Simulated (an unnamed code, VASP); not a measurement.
# Cross-check of W2CCl2 (W2CCl2 MXene, 2 layers, AB) between VASP and the unnamed code, part 2 of 2

Wanted: the spread between two codes on one cell, functional and k mesh. Of the first pair: The structure shown is the start of the unnamed-code relaxation below; VASP solves that cell, so the two are compared at the walk's first step.

VASP 6.6.1 and the unnamed code.

So far: The structure; the unnamed code: relaxation, LDA.

### Step 3. VASP: single point, LDA, start cell, pair 1

Level of this step: LDA, no spin polarisation; plane waves and PAW (Cl, W, C) (VASP).

The same cell, functional (in two slightly different forms), mesh and smearing now go to VASP, with its own data sets.

Lines of VASP's logs that name or quote its potential files are left out.

Input file INCAR:

```
SYSTEM = W2CCl2
PREC = Accurate
ENCUT = 520
EDIFF = 1E-06
NELM = 120
ISMEAR = -1
SIGMA = 0.05
LREAL = .FALSE.
ALGO = Normal
GGA = PW92
NBANDS = 40
LASPH = .TRUE.
LORBIT = 11
LWAVE = .FALSE.
LCHARG = .FALSE.
ISIF = 2
LDIPOL = .TRUE.
IDIPOL = 3
DIPOL = 0.5 0.5 0.5
LVHAR = .TRUE.
GGA_COMPAT = .FALSE.
NELMDL = -8
KPAR = 2
```

Input file POSCAR:

```
W2CCl2
1.0
    3.1254080000      0.0000000000      0.0000000000
   -1.5627040000      2.7066830000      0.0000000000
    0.0000000000      0.0000000000     60.6262500000
Cl W C
4 4 2
Direct
    0.3333332103      0.6666666051      0.3777241623
    0.6666665436      0.3333332718      0.4744335086
    0.6666665436      0.3333332718      0.5255664750
    0.9999998769      0.9999999385      0.6222758211
    0.6666665436      0.3333332718      0.4057377704
    0.3333332103      0.6666666051      0.4464199006
    0.9999998769      0.9999999385      0.5535800828
    0.6666665436      0.3333332718      0.5942622131
    0.9999998769      0.9999999385      0.4260788355
    0.3333332103      0.6666666051      0.5739211480
```

Input file KPOINTS:

```
Automatic mesh
0
Gamma
10 10 1
0 0 0
```

PAW data sets: Cl, W and C (LDA family, release 64).

On the command line:

```sh
mpirun -np 2 vasp_std
```

Numbers of over 12 decimals in the logs are rounded to 6 here.

What it wrote:

```text
[banner, memory and clock lines left out]
running    2 mpi-ranks, on    1 nodes
 distrk:  each k-point on    1 cores,    2 groups
 distr:  one band on    1 cores,    1 groups

 POSCAR found type information on POSCAR ClW C
 POSCAR found :  3 types and      10 ions
|                                                                             |
|               ----> ADVICE to this user running VASP <----                  |
|                                                                             |
|     You enforced a specific xc type in the INCAR file but a different       |
|     [... a line on the potential file left out ...]
|     I HOPE YOU KNOW WHAT YOU ARE DOING!                                     |
|                                                                             |

 LDA part: xc-table for (Slater(with rela. corr.)+PW92), standard interpolation
|                                                                             |
|           W    W    AA    RRRRR   N    N  II  N    N   GGGG   !!!           |
|           W    W   A  A   R    R  NN   N  II  NN   N  G    G  !!!           |
|           W    W  A    A  R    R  N N  N  II  N N  N  G       !!!           |
|           W WW W  AAAAAA  RRRRR   N  N N  II  N  N N  G  GGG   !            |
|           WW  WW  A    A  R   R   N   NN  II  N   NN  G    G                |
|           W    W  A    A  R    R  N    N  II  N    N   GGGG   !!!           |
|                                                                             |
|     One of the lattice vectors is very long (>50 A), but AMIN is rather     |
|     large. This can spoil convergence since charge sloshing might occur     |
|     along the long lattice vector. If problems with convergence are         |
|     observed, try to decrease AMIN to a smaller value (e.g. 0.01).          |
|     Note: This warning only applies if the self-consistency cycle is        |
|     used.                                                                   |
|                                                                             |

 POSCAR, INCAR and KPOINTS ok, starting setup
 FFT: planning ... GRIDC
 FFT: planning ... GRID_SOFT
 FFT: planning ... GRID
 WAVECAR not read
 entering main loop
       N       E                     dE             d eps       ncg     rms          rms(c)
DAV:   1     0.508945155357E+03    0.50895E+03   -0.22039E+04  1160   0.115E+03
DAV:   2    -0.163344755767E+02   -0.52528E+03   -0.50558E+03  1704   0.251E+02
DAV:   3    -0.926021552000E+02   -0.76268E+02   -0.74427E+02  1320   0.104E+02
DAV:   4    -0.959662677311E+02   -0.33641E+01   -0.32802E+01  1592   0.244E+01
DAV:   5    -0.960942070663E+02   -0.12794E+00   -0.12444E+00  1536   0.454E+00
DAV:   6    -0.961002689857E+02   -0.60619E-02   -0.59344E-02  1576   0.889E-01
DAV:   7    -0.961006220965E+02   -0.35311E-03   -0.35225E-03  1600   0.182E-01
DAV:   8    -0.961006401318E+02   -0.18035E-04   -0.18024E-04  1456   0.340E-02    0.552E+01
DAV:   9    -0.864507874771E+02    0.96499E+01   -0.59687E+01  1464   0.274E+01    0.232E+01
DAV:  10    -0.864663766488E+02   -0.15589E-01   -0.52685E+00  1432   0.108E+01    0.878E+00
DAV:  11    -0.898079747097E+02   -0.33416E+01   -0.15482E+01  1672   0.170E+01    0.105E+01
DAV:  12    -0.862571718222E+02    0.35508E+01   -0.11578E+01  1728   0.130E+01    0.109E+00
DAV:  13    -0.862719703769E+02   -0.14799E-01   -0.52002E-01  1392   0.285E+00    0.116E+00
DAV:  14    -0.862698282252E+02    0.21422E-02   -0.35871E-02  1504   0.860E-01    0.917E-01
[...]
DAV:  19    -0.862642152763E+02   -0.85647E-04   -0.14015E-04  1568   0.454E-02    0.148E-01
DAV:  20    -0.862643557269E+02   -0.14045E-03   -0.73796E-05  1576   0.329E-02    0.108E-01
DAV:  21    -0.862644805067E+02   -0.12478E-03   -0.39852E-05  1440   0.235E-02    0.639E-02
DAV:  22    -0.862646180118E+02   -0.13751E-03   -0.34710E-05  1328   0.207E-02    0.193E-02
DAV:  23    -0.862646508097E+02   -0.32798E-04   -0.55893E-06  1360   0.855E-03    0.917E-03
DAV:  24    -0.862646657901E+02   -0.14980E-04   -0.48496E-07   816   0.358E-03    0.533E-03
DAV:  25    -0.862647040844E+02   -0.38294E-04   -0.64309E-06  1208   0.723E-03    0.128E-02
DAV:  26    -0.862647049308E+02   -0.84638E-06   -0.45686E-07   872   0.310E-03
   1 F= -.86264705E+02 E0= -.86231310E+02  d E =-.667891E-01
```

Parts of OUTCAR (step 3):

```text
ion  position               nearest neighbor table
   1  0.333  0.667  0.378-   5 2.48   5 2.48   5 2.48
   2  0.667  0.333  0.474-   6 2.48   6 2.48   6 2.48
   3  0.667  0.333  0.526-   7 2.48   7 2.48   7 2.48
   4  1.000  1.000  0.622-   8 2.48   8 2.48   8 2.48
   5  0.667  0.333  0.406-   9 2.19   9 2.19   9 2.19   1 2.48   1 2.48   1 2.48   6 3.06   6 3.06
                             6 3.06
   6  0.333  0.667  0.446-   9 2.19   9 2.19   9 2.19   2 2.48   2 2.48   2 2.48   5 3.06   5 3.06
                             5 3.06
   7  1.000  1.000  0.554-  10 2.19  10 2.19  10 2.19   3 2.48   3 2.48   3 2.48   8 3.06   8 3.06
                             8 3.06
   8  0.667  0.333  0.594-  10 2.19  10 2.19  10 2.19   4 2.48   4 2.48   4 2.48   7 3.06   7 3.06
                             7 3.06
   9  1.000  1.000  0.426-   5 2.19   6 2.19   5 2.19   6 2.19   6 2.19   5 2.19
  10  0.333  0.667  0.574-   8 2.19   8 2.19   7 2.19   7 2.19   8 2.19   7 2.19

  LATTYP: Found a hexagonal cell.
 ALAT       =     3.1254080000
 C/A-ratio  =    19.3978674144

 Subroutine GETGRP returns: Found 12 space group operations
 (whereof  6 operations were pure point group operations)

The static configuration has the point symmetry C_3v.
 The point group associated with its full space group is D_3d.

 Found     14 irreducible k-points:

   k-points           NKPTS =     14   k-points in BZ     NKDIM =     14   number of bands    NBANDS=     40

   dimension x,y,z NGX =    24 NGY =   24 NGZ =  480
   dimension x,y,z NGXF=    48 NGYF=   48 NGZF=  960

   ENCUT  =  520.0 eV  38.22 Ry    6.18 a.u.   5.81  5.81112.72*2*pi/ulx,y,z

   NELECT =      60.0000    total number of electrons

 k-points in reciprocal lattice and weights: Automatic mesh
   0.00000000  0.00000000  0.00000000       0.010
   0.10000000 -0.00000000  0.00000000       0.060
   0.20000000 -0.00000000  0.00000000       0.060
   0.30000000  0.00000000  0.00000000       0.060
   0.40000000 -0.00000000  0.00000000       0.060
   0.50000000  0.00000000  0.00000000       0.030
   0.10000000  0.10000000  0.00000000       0.060
   0.20000000  0.10000000  0.00000000       0.120
   0.30000000  0.10000000  0.00000000       0.120
[...]
0.40000000  0.20000000  0.00000000       0.060
   0.30000000  0.30000000  0.00000000       0.060

 dipolmoment           0.000000      0.000000      0.000029 electrons x Angstroem

 average (electrostatic) potential at core
       1-102.5427       2-102.5605       3-102.5604       4-102.5422       5 -47.6580
       6 -47.6598       7 -47.6596       8 -47.6576       9 -60.4633      10 -60.4630

 E-fermi :  -0.4224

 k-point     1 :       0.0000    0.0000    0.0000
  band No.  band energies     occupation
    ...
     30      -2.5235      2.00000
     31      -0.4837      1.54648
     32      -0.4837      1.54648
     33      -0.4821      1.53455
     34      -0.4821      1.53455
     35      -0.3318      0.28094
     36      -0.3318      0.28094
     37      -0.2878      0.12697
     38      -0.2878      0.12697
     39       0.1780      0.00001
    ...

 k-point     2 :       0.1000   -0.0000    0.0000
  band No.  band energies     occupation
    ...
     30      -2.1815      2.00000
     31      -0.5846      1.92485
     32      -0.5209      1.75517
     33      -0.4784      1.50778
     34      -0.4050      0.82762
     35      -0.3038      0.17078
     36      -0.2775      0.10447
     37      -0.2069      0.02651
     38      -0.1836      0.01671
     39       0.7253      0.00000
    ...

 k-point     3 :       0.2000   -0.0000    0.0000
  band No.  band energies     occupation
    ...
     29      -1.5385      2.00000
     30      -1.5255      2.00000
     31      -0.7787      1.99839
     32      -0.6285      1.96806
     33      -0.4104      0.88055
     34      -0.2908      0.13410
     35      -0.1138      0.00416
     36      -0.0625      0.00149
     37       0.3198      0.00000
     38       0.3332      0.00000
    ...

  Total       -9.0421353     -9.0421372      2.3493177      0.0000000      0.0000000      0.0000000
  in kB      -28.2472884    -28.2472942      7.3391794      0.0000000      0.0000000      0.0000000
  external PRESSURE =     -16.3851344 kB  Pullay stress =       0.0000000 kB

  energy-cutoff  :      520.00
  volume of cell :      512.87
      direct lattice vectors                 reciprocal lattice vectors
     3.125408000  0.000000000  0.000000000     0.319958226  0.184727949  0.000000000
    -1.562704000  2.706683000  0.000000000     0.000000000  0.369455899  0.000000000
     0.000000000  0.000000000 60.626250000     0.000000000  0.000000000  0.016494505

 POSITION                                       TOTAL-FORCE (eV/Angst)
 -----------------------------------------------------------------------------------
     -0.00000      1.80446     22.90000        -0.000000      0.000000     -0.874449
      1.56270      0.90223     28.76312        -0.000000      0.000000      0.674404
      1.56270      0.90223     31.86312         0.000000     -0.000000     -0.674404
      1.56270      2.70668     37.72625        -0.000000     -0.000000      0.874449
      1.56270      0.90223     24.59836        -0.000000     -0.000000      1.739502
     -0.00000      1.80446     27.06476        -0.000000     -0.000000     -1.739503
      1.56270      2.70668     33.56148         0.000000     -0.000000      1.739503
      1.56270      0.90223     36.02789        -0.000000     -0.000000     -1.739502
      1.56270      2.70668     25.83156         0.000000     -0.000000     -0.015002
     -0.00000      1.80446     34.79469        -0.000000      0.000000      0.015002
 -----------------------------------------------------------------------------------
    total drift:                                0.001194      0.000690      0.004375

  FREE ENERGIE OF THE ION-ELECTRON SYSTEM (eV)
  ---------------------------------------------------
  free  energy   TOTEN  =       -86.2647049308 eV

  energy  without entropy=      -86.1979158262  energy(sigma->0) =      -86.23131038

 vacuum level on the upper side and lower side of the slab         3.430         3.430

 total charge
# of ion       s       p       d       tot
------------------------------------------
    1        1.604   3.501   0.000   5.105
    2        1.607   3.497   0.000   5.104
    3        1.607   3.497   0.000   5.104
    4        1.604   3.501   0.000   5.105
    5        0.507   0.616   4.306   5.429
    6        0.507   0.616   4.307   5.431
    7        0.507   0.616   4.307   5.431
    8        0.507   0.616   4.306   5.429
    9        0.839   1.569   0.000   2.408
   10        0.839   1.569   0.000   2.408
--------------------------------------------------
tot         10.128  19.598  17.227  46.953

[... 3 further parts left out ...]
```

This run has no spin polarisation, so a moment on W, if there is one, isn't seen. The data set W keeps the semicore shell frozen, which is cheaper and a little less accurate.

### Step 4. Side by side

Known differences besides the potentials themselves: the unnamed code cuts the interaction across the vacuum, VASP repeats the sheet with a dipole correction (LDIPOL); the data sets hold 92 valence electrons in the unnamed code (on its default PAW (the set named soft_2) files) and 60 in VASP; the cutoff is 420 eV in the unnamed code and 520 eV in VASP; VASP's log shows a relativistic correction to its local exchange, the unnamed code's none. Total energies have different zeros and are not compared.

Forces (eV/Å; atoms numbered as in POSCAR):

| atom | unnamed code x, y, z | VASP x, y, z |
| --- | --- | --- |
| Cl1 | 0.000, 0.000, -0.852 | 0.000, 0.000, -0.874 |
| Cl2 | 0.000, 0.000, 0.654 | 0.000, 0.000, 0.674 |
| Cl3 | 0.000, 0.000, -0.654 | 0.000, 0.000, -0.674 |
| Cl4 | 0.000, 0.000, 0.852 | 0.000, 0.000, 0.874 |
| W5 | 0.000, 0.000, 1.678 | 0.000, 0.000, 1.740 |
| W6 | 0.000, 0.000, -1.677 | 0.000, 0.000, -1.740 |
| W7 | 0.000, 0.000, 1.677 | 0.000, 0.000, 1.740 |
| W8 | 0.000, 0.000, -1.678 | 0.000, 0.000, -1.740 |
| C9 | 0.000, 0.000, -0.014 | 0.000, 0.000, -0.015 |
| C10 | 0.000, 0.000, 0.014 | 0.000, 0.000, 0.015 |

The forces differ by 24 meV/Å r.m.s., which is 3.5 % of the r.m.s. force of 0.696 eV/Å (both taken over all components). Where the cell holds vacuum, a pressure given here is an average over it and none of the material.

### Step 5. What the set-up changes

Further runs change the set-up of one program: the unnamed code's method, potentials or start, or VASP's data sets, cutoff or form of LDA. The table gives that difference for each run.

| run | r.m.s. force difference (meV/Å) |
| --- | --- |
| as above | 24 |
| VASP with the data sets Cl, W_sv and C | 28 |

### Step 6. The unnamed code: relaxation, LDA

This run makes the geometry at which the two programs are then compared.

The structure compared here is the end of the unnamed-code relaxation.

This is the run of step 2 again, met here at its other cell.

### Step 7. VASP: single point, LDA, relaxed cell, pair 2

The same cell, functional (in two slightly different forms), mesh and smearing now go to VASP, with its own data sets.

INCAR is that of step 3.

Input file POSCAR:

```
W2CCl2
1.0
    2.9957264987      0.0000000000      0.0000000000
   -1.4978632493      2.5943752506      0.0000000000
    0.0000000000      0.0000000000     60.6262496470
Cl W C
4 4 2
Direct
    0.3333333333      0.6666666666      0.3688359511
    0.6666666666      0.3333333333      0.4719510244
    0.6666666666      0.3333333333      0.5280489756
    0.9999999999      1.0000000000      0.6311640489
    0.6666666666      0.3333333333      0.3998326867
    0.3333333333      0.6666666666      0.4409474479
    0.9999999999      1.0000000000      0.5590525521
    0.6666666666      0.3333333333      0.6001673133
    0.9999999999      1.0000000000      0.4203907124
    0.3333333333      0.6666666666      0.5796092876
```

KPOINTS is that of step 3.

On the command line:

```sh
mpirun -np 2 vasp_std
```

What it wrote:

```text
[banner, memory and clock lines left out]
running    2 mpi-ranks, on    1 nodes
[...]
[... a notice as in an earlier step ...]

 LDA part: xc-table for (Slater(with rela. corr.)+PW92), standard interpolation
 [... a notice as in an earlier step ...]

 POSCAR, INCAR and KPOINTS ok, starting setup
[...]
entering main loop
       N       E                     dE             d eps       ncg     rms          rms(c)
DAV:   1     0.503553968287E+03    0.50355E+03   -0.22472E+04  1168   0.116E+03
DAV:   2    -0.232609843708E+02   -0.52681E+03   -0.50796E+03  1672   0.257E+02
DAV:   3    -0.940373084394E+02   -0.70776E+02   -0.69015E+02  1360   0.102E+02
DAV:   4    -0.970085743110E+02   -0.29713E+01   -0.28962E+01  1568   0.232E+01
[...]
DAV:  32    -0.870763030517E+02   -0.25123E-05   -0.26877E-07   704   0.195E-03    0.101E-03
DAV:  33    -0.870763046442E+02   -0.15925E-05   -0.11161E-07   664   0.136E-03    0.149E-03
DAV:  34    -0.870763050026E+02   -0.35836E-06   -0.47857E-08   632   0.881E-04
   1 F= -.87076305E+02 E0= -.87057945E+02  d E =-.367196E-01
```

Parts of OUTCAR (step 7):

```text
  Total        0.0535202      0.0535202     -0.1290046      0.0000000     -0.0000000     -0.0000000
  in kB        0.1819838      0.1819838     -0.4386519      0.0000000     -0.0000000     -0.0000000
  external PRESSURE =      -0.0248947 kB  Pullay stress =       0.0000000 kB

 POSITION                                       TOTAL-FORCE (eV/Angst)
 -----------------------------------------------------------------------------------
      0.00000      1.72958     22.36114         0.000000     -0.000000      0.007474
      1.49786      0.86479     28.61262        -0.000000      0.000000     -0.009554
      1.49786      0.86479     32.01363         0.000000      0.000000      0.009554
      2.99573      0.00000     38.26511        -0.000000      0.000000     -0.007474
      1.49786      0.86479     24.24036        -0.000000      0.000000     -0.006849
      0.00000      1.72958     26.73299         0.000000      0.000000      0.007769
      2.99573      0.00000     33.89326         0.000000      0.000000     -0.007769
      1.49786      0.86479     36.38589         0.000000      0.000000      0.006849
      2.99573      0.00000     25.48671         0.000000      0.000000     -0.001407
      0.00000      1.72958     35.13954        -0.000000      0.000000      0.001407
 -----------------------------------------------------------------------------------
    total drift:                                0.000001      0.000000      0.000000

  FREE ENERGIE OF THE ION-ELECTRON SYSTEM (eV)
  ---------------------------------------------------
  free  energy   TOTEN  =       -87.0763050026 eV

  energy  without entropy=      -87.0395853759  energy(sigma->0) =      -87.05794519

[... 1 part as in an earlier step ...]

[... 2 further parts left out ...]
[key lines of the parts left out:]
E-fermi :  -0.5921
```

### Step 8. Side by side

What differs besides the data sets and the points named for the pairs above, as far as they apply: the data sets hold 92 valence electrons in the unnamed code (on its default PAW (the set named soft_2) files) and 60 in VASP. Total energies have different zeros and are not compared.

The largest component of a force difference here is 8 meV/Å. Where the cell holds vacuum, a pressure given here is an average over it and none of the material.

### Step 9. Summary of results

```
r.m.s. force difference (single point, LDA, start cell, pair 1)   : 3.5 % of the r.m.s. force
r.m.s. force difference (single point, LDA, relaxed cell, pair 2) : 3.5 meV/Å
```

In words: The r.m.s. force difference is 3.5 % of the r.m.s. force (single point, LDA, start cell, pair 1), beyond the 3 % picked in this series as the mark of a large difference. The data sets hold unlike numbers of valence electrons (92 in the unnamed code and 60 in VASP), so part of the differences may come from the potentials. For single point, LDA, start cell, pair 1, no further run moves any of the tabulated differences by more than a quarter of its size. How closely two codes agree says nothing of how well the functional describes the real material.

[Lines on the potential files, build, host, timing and source positions are cut from VASP's logs without a mark.]

[Logs are printed without paths, hosts, clocks, repeated set-up lines and the standing remarks that a program may print on its own settings, such as how far it seeks lower states.]

[Hosts, paths, dates, database ids (printed as entryN), source tags and the programs' standing remarks are cut or masked in the printed files.]

[VASP runs that did not converge can be left out without a line of their own.]
